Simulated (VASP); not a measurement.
# Ti2Ag (P6/mmm) in VASP: further runs

Runs on Ti2Ag. Level: PBE. Tasks: single point, relaxation of cell and atoms.

All numbers are computed with VASP 6.6.1; they aren't measurements. Logs are shortened: lines on timing, memory, paths and dates and some standing lists are left out, and cuts for length are marked.

**1. The cell of the first run**

It takes space group P6/mmm (No. 191, hexagonal). Conventional cell: a = 4.686 Å, b = 4.686 Å, c = 2.682 Å, α = 90.00°, β = 90.00°, γ = 120.00°. Ti (site symmetry -6m2) has 5 Ti at 2.68 to 2.71 Å and 6 Ag at 3.02 Å within 3.5 Å. Within 3.5 Å of Ag (site symmetry 6/mmm) lie 2 Ag at 2.68 Å and 12 Ti at 3.02 Å.

The cell was generated, and may not be a known phase.

**2. Single point, PBE, collinear spin**

INCAR

```
PREC = Accurate ; ENCUT = 500
EDIFF = 1E-6 ; ISMEAR = 0
SIGMA = 0.1 ; LREAL = False
LASPH = True ; NELM = 200
ALGO = Normal ; ISIF = 2
LWAVE = False ; LCHARG = False
ISPIN = 2 ; MAGMOM = 1 1 0
LORBIT = 11 ; LMAXMIX = 4
GGA = PE ; NBANDS = 28
GGA_COMPAT = False
```

KPOINTS

```
Automatic mesh
0
Gamma
  6 6 6
```

POSCAR

```
Ti2Ag
1.0
    4.6858047650      0.0000000000      0.0000000000
   -2.3429023825      4.0580259637      0.0000000000
    0.0000000000      0.0000000000      2.6823269605
Ti Ag
2 1
Direct
    0.3333333333      0.6666666667      0.5000000000
    0.6666666667      0.3333333333      0.5000000000
    0.0000000000      0.0000000000      0.0000000000
```

Potentials or basis: VASP PAW PBE potentials, release 64 (Ti_sv, Ag).

Launch:

```
cat potpaw_PBE.64/Ti_sv/POTCAR potpaw_PBE.64/Ag/POTCAR > POTCAR
mpirun -np 1 vasp_std > vasp.out
```

OUTCAR:

```text
PREC = Accurate
   ENCUT = 500
   EDIFF = 1E-6
   ISMEAR = 0
   LREAL = False
   LASPH = True
   NELM = 200
   ISIF = 2
   ISPIN = 2
   LORBIT = 11
   GGA = PE

 ion  position               nearest neighbor table
   1  0.333  0.667  0.500-   2 2.71   2 2.71   2 2.71   3 3.02   3 3.02   3 3.02   3 3.02   3 3.02
                             3 3.02
   2  0.667  0.333  0.500-   1 2.71   1 2.71   1 2.71   3 3.02   3 3.02   3 3.02   3 3.02   3 3.02
                             3 3.02
   3  0.000  0.000  0.000-   1 3.02   2 3.02   1 3.02   2 3.02   2 3.02   2 3.02   1 3.02   1 3.02
                             2 3.02   2 3.02   1 3.02   1 3.02

  LATTYP: Found a hexagonal cell.
 ALAT       =     4.6858047650
 C/A-ratio  =     0.5724367734

  Lattice vectors:

 A1 = (   4.6858047650,   0.0000000000,   0.0000000000)
 A2 = (  -2.3429023825,   4.0580259637,   0.0000000000)
 A3 = (   0.0000000000,   0.0000000000,   2.6823269605)

Analysis of symmetry for initial positions (statically):
=====================================================================
 Subroutine PRICEL returns:
 Original cell was already a primitive cell.

 Routine SETGRP: Setting up the symmetry group for a
 hexagonal supercell.

 Subroutine GETGRP returns: Found 24 space group operations
 (whereof 24 operations were pure point group operations)
 out of a pool of 24 trial point group operations.

The static configuration has the point symmetry D_6h.

Analysis of symmetry for dynamics (positions and initial velocities):
=====================================================================
 Subroutine PRICEL returns:
 Original cell was already a primitive cell.

 Routine SETGRP: Setting up the symmetry group for a
 hexagonal supercell.

 Subroutine GETGRP returns: Found 24 space group operations
 (whereof 24 operations were pure point group operations)
 out of a pool of 24 trial point group operations.

The dynamic configuration has the point symmetry D_6h.

Analysis of structural, dynamic, and magnetic symmetry:
=====================================================================
 Subroutine PRICEL returns:
 Original cell was already a primitive cell.

 Routine SETGRP: Setting up the symmetry group for a
 hexagonal supercell.

 Subroutine GETGRP returns: Found 24 space group operations
 (whereof 24 operations were pure point group operations)
 out of a pool of 24 trial point group operations.

The overall configuration has the point symmetry D_6h.

 Subroutine INISYM returns: Found 24 space group operations
 (whereof 24 operations are pure point group operations),
 and found     1 'primitive' translations

----------------------------------------------------------------------------------------

                                     Primitive cell

  volume of cell :      51.0048

  direct lattice vectors                    reciprocal lattice vectors
     4.685804765  0.000000000  0.000000000     0.213410513  0.123212617  0.000000000
    -2.342902383  4.058025964  0.000000000     0.000000000  0.246425235  0.000000000
     0.000000000  0.000000000  2.682326961     0.000000000  0.000000000  0.372810629

  length of vectors
     4.685804765  4.685804765  2.682326961     0.246425235  0.246425235  0.372810629

  position of ions in fractional coordinates (direct lattice)
     0.333333333  0.666666667  0.500000000
     0.666666667  0.333333333  0.500000000
     0.000000000  0.000000000  0.000000000

  ion indices of the primitive-cell ions
   primitive index   ion index
                 1           1
                 2           2
                 3           3

----------------------------------------------------------------------------------------

 KPOINTS: Automatic mesh

Automatic generation of k-mesh.
 Grid dimensions read from file:
 generate k-points for:    6    6    6

 Generating k-lattice:

  Cartesian coordinates                     Fractional coordinates (reciprocal lattice)
     0.035568419  0.020535436  0.000000000     0.166666667 -0.000000000  0.000000000
     0.000000000  0.041070872  0.000000000     0.000000000  0.166666667  0.000000000
     0.000000000  0.000000000  0.062135105     0.000000000  0.000000000  0.166666667

  Length of vectors
     0.041070872  0.041070872  0.062135105

  Shift w.r.t. Gamma in fractional coordinates (k-lattice)
     0.000000000  0.000000000  0.000000000

 Subroutine IBZKPT returns following result:
 ===========================================

 Found     28 irreducible k-points:

 Following reciprocal coordinates:
            Coordinates               Weight
  0.000000  0.000000  0.000000      1.000000
  0.166667  0.000000  0.000000      6.000000
  0.333333  0.000000  0.000000      6.000000
  0.500000  0.000000  0.000000      3.000000
  0.166667  0.166667  0.000000      6.000000
  0.333333  0.166667  0.000000     12.000000
[... 16 lines left out ...]
  0.166667  0.000000  0.500000      6.000000
  0.333333  0.000000  0.500000      6.000000
 [... further k-points ...]
   k-points           NKPTS =     28   k-points in BZ     NKDIM =     28   number of bands    NBANDS=     28
   number of dos      NEDOS =    301   number of ions     NIONS =      3
   total plane-waves  NPLWV =  25920
   dimension x,y,z NGX =    36 NGY =   36 NGZ =   20
   dimension x,y,z NGXF=    72 NGYF=   72 NGZF=   40
   ions per type =               2   1
   NGX,Y,Z   is equivalent  to a cutoff of  12.77, 12.77, 12.40 a.u.
   NGXF,Y,Z  is equivalent  to a cutoff of  25.54, 25.54, 24.79 a.u.
 SYSTEM =  unknown system
   PREC   = accura    normal or accurate (medium, high low for compatibility)
   ISTART =      0    job   : 0-new  1-cont  2-samecut
   ICHARG =      2    charge: 1-file 2-atom 10-const
   ISPIN  =      2    spin polarized calculation?
   LNONCOLLINEAR =      F non collinear calculations
   LSORBIT =      F    spin-orbit coupling
   LASPH  =      T    aspherical Exc in radial PAW
   ENCUT  =  500.0 eV  36.75 Ry    6.06 a.u.   8.54  8.54  4.89*2*pi/ulx,y,z
   NELM   =    200;   NELMIN=  2; NELMDL= -5     # of ELM steps
   EDIFF  = 0.1E-05   stopping-criterion for ELM
   LREAL  =      F    real-space projection
   EDIFFG = 0.1E-04   stopping-criterion for IOM
   NSW    =      0    number of steps for IOM
   IBRION =     -1    ionic relax: 0-MD 1-quasi-New 2-CG
   NFREE  =      0    steps in history (QN), initial steepest desc. (CG)
   ISIF   =      2    stress and relaxation
   ISYM   =      2    0-nonsym 1-usesym 2-fastsym
   POTIM  = 0.5000    time-step for ionic-motion
   TEBEG  =    0.0;   TEEND  =   0.0 temperature during run
   PSTRESS=    0.0 pullay stress
   NELECT =      35.0000    total number of electrons
   NUPDOWN=      -1.0000    fix difference up-down
   EMIN   =  10.00;   EMAX   =-10.00  energy-range for DOS
   EFERMI =   0.00;   METHOD = LEGACY
   ISMEAR =     0;   SIGMA  =   0.10  broadening in eV -4-tet -1-fermi 0-gaus
   EFERMI_NEDOS =   21; number of points for ismear=-14 and -15
   IALGO  =     38    algorithm
   IMIX   =      4    mixing-type and parameters
     AMIX     =   0.40;   BMIX     =  1.00
     AMIX_MAG =   1.60;   BMIX_MAG =  1.00
  volume/ion in A,a.u.               =      17.00       114.73
  Fermi-wavevector in a.u.,A,eV,Ry     =   1.443978  2.728723 28.369137  2.085073
  Thomas-Fermi vector in A             =   2.562325
   LORBIT       =     11    0 simple, 1 ext, 2 COOP (PROOUT), +10 PAW based schemes
   GGA     = PE    functional components
   LHFCALC =     F    Hartree Fock is set to
   AEXX    =    0.0000 exact exchange contribution
   IVDW    =     0    specifies the selected vdW correction
   LEPSILON=     F    determine dielectric tensor
   LRPA    =     F    only Hartree local field effects (RPA)
 spin polarized calculation
 Gauss-broadening in eV      SIGMA  =   0.10
  energy-cutoff  :      500.00
  volume of cell :       51.00
 maximum number of plane-waves:      1318
 NGX is ok and might be reduce to    36
   NGX = 17   NGY = 17   NGZ =  9

 number of electron      35.0000003 magnetization       2.0820647

 Free energy of the ion-electron system (eV)
  ---------------------------------------------------
  ext. energy  EPLUGINS =         0.00000000
  ---------------------------------------------------
  free energy    TOTEN  =       -17.62605277 eV

  energy without entropy =      -17.60368942  energy(sigma->0) =      -17.61487109

 E-fermi :   8.5501     XC(G=0): -11.7888

 val. band max:        8.5378154216   @ k =   0.1667   0.0000   0.1667
 cond. band min:       8.5754075912   @ k =   0.1667   0.1667   0.3333
 fundamental gap:      0.0375921697
 Fermi energy:         8.5501268309

 spin component 1

 k-point     1 :       0.0000    0.0000    0.0000
  band No.  band energies     occupation
      1     -48.5351      1.00000
      2     -48.3927      1.00000
      3     -25.0053      1.00000
      4     -25.0053      1.00000
      5     -24.5469      1.00000
      6     -24.5469      1.00000
[... 20 lines left out ...]
     27      14.3814      0.00000
[... 691 lines left out ...]
      6     -24.8372      1.00000
[... 20 lines left out ...]
     27      16.0286      0.00000
     28      16.1870      0.00000

 [... further k-points ...]

 spin component 2

 k-point     1 :       0.0000    0.0000    0.0000
  band No.  band energies     occupation
      1     -47.7952      1.00000
      2     -47.6589      1.00000
      3     -24.1950      1.00000
      4     -24.1950      1.00000
      5     -23.7601      1.00000
      6     -23.7601      1.00000
[... 20 lines left out ...]
     27      14.8789      0.00000
[... 691 lines left out ...]
      6     -24.0295      1.00000
[... 20 lines left out ...]
     27      16.4207      0.00000
     28      16.9508      0.00000

 [... further k-points ...]

------------------------ aborting loop because EDIFF is reached ----------------------------------------

  FORCE on cell =-STRESS in cart. coord.  units (eV):
  Direction    XX          YY          ZZ          XY          YZ          ZX
  --------------------------------------------------------------------------------------
  -------------------------------------------------------------------------------------
  Total        0.2428854      0.2428854      1.2598508      0.0000000      0.0000000      0.0000000
  in kB        7.6295922      7.6295922     39.5748224      0.0000000      0.0000000      0.0000000
  external PRESSURE =      18.2780023 kB  Pullay stress =       0.0000000 kB

 VOLUME and BASIS-vectors are now :
 -----------------------------------------------------------------------------
  energy-cutoff  :      500.00
  volume of cell :       51.00
      direct lattice vectors                 reciprocal lattice vectors
     4.685804765  0.000000000  0.000000000     0.213410513  0.123212617  0.000000000
    -2.342902383  4.058025964  0.000000000     0.000000000  0.246425235  0.000000000
     0.000000000  0.000000000  2.682326961     0.000000000  0.000000000  0.372810629

 POSITION                                       TOTAL-FORCE (eV/Angst)
 -----------------------------------------------------------------------------------
     -0.00000      2.70535      1.34116        -0.000000      0.000000      0.000000
      2.34290      1.35268      1.34116         0.000000     -0.000000     -0.000000
      0.00000      0.00000      0.00000        -0.000000      0.000000     -0.000000
 -----------------------------------------------------------------------------------
    total drift:                                0.000000      0.000000     -0.000000

  FREE ENERGIE OF THE ION-ELECTRON SYSTEM (eV)
  ---------------------------------------------------
  free  energy   TOTEN  =       -17.6260527702 eV

  energy  without entropy=      -17.6036894151  energy(sigma->0) =      -17.61487109

 total charge

# of ion       s       p       d       tot
------------------------------------------
    1        2.219   6.091   1.965  10.275
    2        2.219   6.091   1.965  10.275
    3        0.502   0.467   9.013   9.981
--------------------------------------------------
tot          4.940  12.649  12.943  30.532

 magnetization (x)

# of ion       s       p       d       tot
------------------------------------------
    1        0.023   0.035   0.765   0.823
    2        0.023   0.035   0.765   0.823
    3       -0.011  -0.026   0.064   0.026
--------------------------------------------------
tot          0.035   0.043   1.594   1.672
```

It took 93 s on 1 thread of Intel Xeon (Emerald Rapids), shared host; peak memory 0.22 GiB.

Results:

```
Free energy                                           : -17.6261 eV
Pressure                                              : 1.8 GPa
Net moment                                            : 2.08 μB per cell
Site moments                                          : Ti +0.82; Ag +0.03 μB
Valence electrons inside the program's atomic spheres : Ti 10.28; Ag 9.98
```

Stress tensor (GPa, compression positive):
```
0.76 0.00 0.00
0.00 0.76 0.00
0.00 0.00 3.96
```

Levels at points of the mesh, in eV from the Fermi level:
Spin up:
```csv
k point,band 16,band 17,band 18,band 19,band 20,band 21,band 22,band 23
"(0.00, 0.00, 0.00)",-1.33,-1.33,-0.97,-0.19,-0.19,2.07,2.07,3.15
"(0.50, 0.00, 0.00)",-1.17,-1.16,-1.02,-0.64,0.14,2.06,2.20,2.33
"(0.00, 0.00, 0.50)",-0.62,0.22,0.42,0.42,0.70,0.70,1.51,1.51
"(0.50, 0.00, 0.50)",-0.97,-0.95,0.05,0.34,0.37,1.55,2.36,3.27
```
Spin down:
```tsv
k point	band 13	band 14	band 15	band 16	band 17	band 18	band 19	band 20
(0.00, 0.00, 0.00)	-3.78	-3.78	-0.88	-0.88	-0.44	0.06	0.89	0.89
(0.50, 0.00, 0.00)	-3.80	-3.77	-3.63	-0.30	-0.22	-0.02	0.45	0.65
(0.00, 0.00, 0.50)	-4.13	-1.87	-0.21	-0.21	0.43	0.74	0.74	1.84
(0.50, 0.00, 0.50)	-4.16	-1.76	-0.90	-0.60	-0.41	1.13	1.26	1.44
```

Caveat: the k points lie up to 0.39 Å⁻¹ apart.

(Continued in part 2 of 2.)
